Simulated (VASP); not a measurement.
```yaml
crystal:
  lattice:
    - [0.00000, 3.14151, 3.11009]
    - [3.11009, 0.00000, 3.11009]
    - [3.11009, 3.14151, 0.00000]
  atoms:
    - { symbol: Ba, position: [0.00000, 0.00000, 0.00000] }
    - { symbol: F, position: [0.25000, 0.25000, 0.25000] }
    - { symbol: F, position: [0.75000, 0.75000, 0.75000] }
```

These are PBE GGA, VASP's PBE PAW potentials (set 64) (plane waves; VASP) values and carry that method's errors. Run with 600 eV cut-off, 8×8×8 Γ-centred mesh, Gaussian smearing of 0.050 eV, potentials Ba_sv F.

Task: Estimate the energy per atom (σ→0), pressure.

Result: 
The energy per atom (σ→0) is -550.8 kJ/mol of atoms and the pressure is 1.05 GPa.

Total energies compare only between runs with the same potentials, cut-off and functional.

The compound is BaF2 in the fluorite structure. This cell was strained or had an atom moved on purpose.
